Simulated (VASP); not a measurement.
# RuSe (F-43m) in VASP: a series of runs, part 2 of 2

VASP 6.6.1. The steps go on from the part before.

**5. Single point, PBE+U, collinear spin, random start**

Contents of INCAR:

```
SYSTEM = RuSe
ALGO = Normal ; EDIFF = 1E-6
ENCUT = 520 ; GGA = PE
ISIF = 2 ; ISMEAR = 0
ISPIN = 2 ; LASPH = .TRUE.
LCHARG = .FALSE. ; LDAU = .TRUE.
LDAUJ = 0 0 ; LDAUL = 2 -1
LDAUPRINT = 1 ; LDAUTYPE = 2
LDAUU = 4 0 ; LMAXMIX = 4
LORBIT = 11 ; LREAL = .FALSE.
LWAVE = .FALSE. ; MAGMOM = 0.35 0
NELM = 100 ; PREC = Accurate
SIGMA = 0.05
```

Contents of KPOINTS:

```
k-points
0
G
  6 6 6
  0 0 0
```

Contents of POSCAR:

```
RuSe
1.0
    0.0000000000      2.9063344000      2.9063344000
    2.9063344000      0.0000000000      2.9063344000
    2.9063344000      2.9063344000      0.0000000000
Ru Se
1 1
Direct
    0.0000000000      0.0000000000      0.0000000000
    0.2500000000      0.2500000000      0.2500000000
```

Potentials or basis: VASP PAW PBE potentials, release 64 (Ru_pv, Se).

The run is started by

```bash
cat potpaw_PBE.64/Ru_pv/POTCAR potpaw_PBE.64/Se/POTCAR > POTCAR
mpirun -np 1 vasp_std > vasp.out
```

OUTCAR:

```text
SYSTEM = RuSe
   EDIFF = 1E-6
   ENCUT = 520
   GGA = PE
   ISIF = 2
   ISMEAR = 0
   ISPIN = 2
   LASPH = .TRUE.
   LORBIT = 11
   LREAL = .FALSE.
   NELM = 100
   PREC = Accurate

 ion  position               nearest neighbor table
   1  0.000  0.000  0.000-   2 2.52   2 2.52   2 2.52   2 2.52
   2  0.250  0.250  0.250-   1 2.52   1 2.52   1 2.52   1 2.52

  LATTYP: Found a face centered cubic cell.
 ALAT       =     5.8126688000

  Lattice vectors:

 A1 = (   0.0000000000,   2.9063344000,   2.9063344000)
 A2 = (   2.9063344000,   0.0000000000,   2.9063344000)
 A3 = (   2.9063344000,   2.9063344000,   0.0000000000)
[... 795 lines left out ...]

 VOLUME and BASIS-vectors are now :
 -----------------------------------------------------------------------------
  energy-cutoff  :      520.00
  volume of cell :       49.10
      direct lattice vectors                 reciprocal lattice vectors
     0.000000000  2.906334400  2.906334400    -0.172038015  0.172038015  0.172038015
     2.906334400  0.000000000  2.906334400     0.172038015 -0.172038015  0.172038015
     2.906334400  2.906334400  0.000000000     0.172038015  0.172038015 -0.172038015

 POSITION                                       TOTAL-FORCE (eV/Angst)
 -----------------------------------------------------------------------------------
      0.00000      0.00000      0.00000         0.000000      0.000000      0.000000
      1.45317      1.45317      1.45317        -0.000000     -0.000000     -0.000000
 -----------------------------------------------------------------------------------
    total drift:                               -0.000000     -0.000000      0.000000

  FREE ENERGIE OF THE ION-ELECTRON SYSTEM (eV)
  ---------------------------------------------------
  free  energy   TOTEN  =        -8.0047760274 eV

  energy  without entropy=       -8.0033698628  energy(sigma->0) =       -8.00407295

 total charge

# of ion       s       p       d       tot
------------------------------------------
    1        0.274   6.147   6.071  12.492
    2        1.445   2.340   0.069   3.854
--------------------------------------------------
tot          1.719   8.486   6.140  16.346

 magnetization (x)

# of ion       s       p       d       tot
------------------------------------------
    1        0.031   0.027   1.854   1.911
    2        0.007  -0.169   0.015  -0.147
--------------------------------------------------
tot          0.038  -0.142   1.869   1.764
```

OSZICAR:

```text
N       E                     dE             d eps       ncg     rms          rms(c)
DAV:   1     0.137677607862E+03    0.13768E+03   -0.10974E+04   984   0.127E+03
DAV:   2    -0.326375787502E+01   -0.14094E+03   -0.13747E+03  1028   0.318E+02
[... 11 lines left out ...]
DAV:  14    -0.800461679953E+01   -0.18843E-02   -0.29766E-03   932   0.506E-01    0.603E-02
DAV:  15    -0.800472914106E+01   -0.11234E-03   -0.30291E-04  1052   0.134E-01    0.531E-02
DAV:  16    -0.800469103560E+01    0.38105E-04   -0.10501E-04  1016   0.883E-02    0.464E-02
DAV:  17    -0.800474873613E+01   -0.57701E-04   -0.49540E-05   950   0.617E-02    0.244E-02
DAV:  18    -0.800477553763E+01   -0.26802E-04   -0.46029E-05   980   0.556E-02    0.516E-03
DAV:  19    -0.800477602736E+01   -0.48973E-06   -0.86099E-06  1034   0.213E-02
   1 F= -.80047760E+01 E0= -.80040729E+01  d E =-.140616E-02  mag=     1.9912
```

It took 24 s on 1 thread of Intel Xeon Platinum 8488C (Sapphire Rapids), shared host; peak memory 0.2 GiB.

Results:

```
Free energy                                           : -8.0048 eV
Pressure                                              : 0.4 GPa
Band gap on the k mesh                                : none (metal or under the smearing width)
Net moment                                            : 1.99 μB per cell
Site moments                                          : Ru +1.91; Se -0.15 μB
Valence electrons inside the program's atomic spheres : Ru 12.49; Se 3.85
```

Eigenvalues of the final occupation matrices:
| site | spin | trace | eigenvalues |
| --- | --- | --- | --- |
| site 1 d | 1 | 3.99 | 0.78 0.78 0.78 0.83 0.83 |
| site 1 d | 2 | 2.13 | 0.16 0.16 0.16 0.83 0.83 |

The state reached can hang on the start; a lower one may exist.

**6. Single point, r2SCAN+U, collinear spin, ferromagnetic start**

Contents of INCAR:

```
SYSTEM = RuSe
  ALGO = Normal
  EDIFF = 1E-6
  ENCUT = 520
  ISIF = 2
  ISMEAR = 0
  ISPIN = 2
  LASPH = .True.
  LCHARG = .True.
  LDAU = .True.
  LDAUJ = 0 0
  LDAUL = 2 -1
  LDAUPRINT = 1
  LDAUTYPE = 2
  LDAUU = 3 0
  LELF = .True.
  LMAXMIX = 4
  LMIXTAU = .True.
  LORBIT = 11
  LREAL = .False.
  LVHAR = .True.
  LWAVE = .False.
  MAGMOM = 1 0
  METAGGA = R2SCAN
  NELM = 60
  PREC = Accurate
  SIGMA = 0.05
```

Contents of KPOINTS:

```
k-points
0
Gamma
  6 6 6
  0 0 0
```

POSCAR is that of step 5.

Potentials or basis: VASP PAW PBE potentials, release 64 (Ru_pv, Se).

The run is started by

```bash
cat potpaw_PBE.64/Ru_pv/POTCAR potpaw_PBE.64/Se/POTCAR > POTCAR
mpirun -np 1 vasp_std > vasp.out
```

It took 77 s on 1 thread of AMD EPYC 9R45 (Zen 5), shared host; peak memory 0.19 GiB.

The run converged. Its results:

| Quantity | Value |
| --- | --- |
| Free energy | -36.2761 eV |
| Pressure | -1.3 GPa |
| Band gap on the k mesh | none (metal or under the smearing width) |
| Net moment | 2.00 μB per cell |
| Site moments | Ru +1.93; Se -0.14 μB |
| Valence electrons inside the program's atomic spheres | Ru 12.46; Se 3.90 |

Levels at points of the mesh, in eV from the Fermi level:
Spin up:
```tsv
k point	band 7	band 8	band 9	band 10	band 11	band 12	band 13	band 14	band 15
(0.00, 0.00, 0.00)	-5.43	-2.57	-2.57	1.64	1.97	1.97	1.97	7.45	7.45
(0.50, 0.00, 0.00)	-5.03	-2.63	-2.51	-2.51	0.56	0.56	3.95	8.05	8.12
(0.50, 0.50, 0.00)	-4.27	-3.05	-2.20	-1.67	-1.37	-1.37	4.36	6.13	8.59
```
Spin down:
```tsv
k point	band 6	band 7	band 8	band 9	band 10	band 11	band 12	band 13
(0.00, 0.00, 0.00)	-3.71	-3.71	-1.81	-1.80	2.25	4.58	4.58	4.58
(0.50, 0.00, 0.00)	-3.81	-3.80	-1.19	-1.19	1.29	2.95	2.95	4.57
(0.50, 0.50, 0.00)	-3.33	-3.33	-1.39	-1.00	0.21	1.93	1.93	6.03
```

Eigenvalues of the final occupation matrices:
| site | spin | trace | eigenvalues |
| --- | --- | --- | --- |
| site 1 d | 1 | 3.98 | 0.78 0.78 0.78 0.83 0.83 |
| site 1 d | 2 | 2.11 | 0.15 0.15 0.15 0.82 0.82 |

Caveat: the PAW data sets were made with another functional, which shifts forces and pressure a little. The state reached can hang on the start; a lower one may exist.

**7. Summary**

```csv
level,spin,U,fixed moment (μB),gap on the mesh (eV),pressure (GPa),moment (μB)
PBE+U,"collinear, ferromagnetic start",Ru d U = 4 eV,4,-,9.4,4.00
PBE+U,"collinear, zero start",Ru d U = 4 eV,-,none,-11.7,0.00
PBE+U,"collinear, random start",Ru d U = 4 eV,-,none,0.4,1.99
r2SCAN+U,"collinear, ferromagnetic start",Ru d U = 3 eV,-,none,-1.3,2.00
```

Alike in all rows: task single point; potentials or basis VASP PAW PBE potentials, release 64 (Ru_pv, Se); cell as given; k mesh 6 × 6 × 6; cutoff (eV) 520; smearing gaussian 0.05 eV.

Every run on the cell as given and a fine mesh finds a metal. The pressure there spans -11.7 GPa (PBE+U) to 9.4 GPa (PBE+U); a positive pressure means that this level wants a larger cell, a negative one a smaller.

Caveats: the moment is held away from its start (some runs); the total moment is fixed, so each spin has its own Fermi level (some runs); the PAW data sets were made with another functional, which shifts forces and pressure a little (some runs).

Total energies depend on the potentials used, so only differences within one code and one set of settings carry meaning.
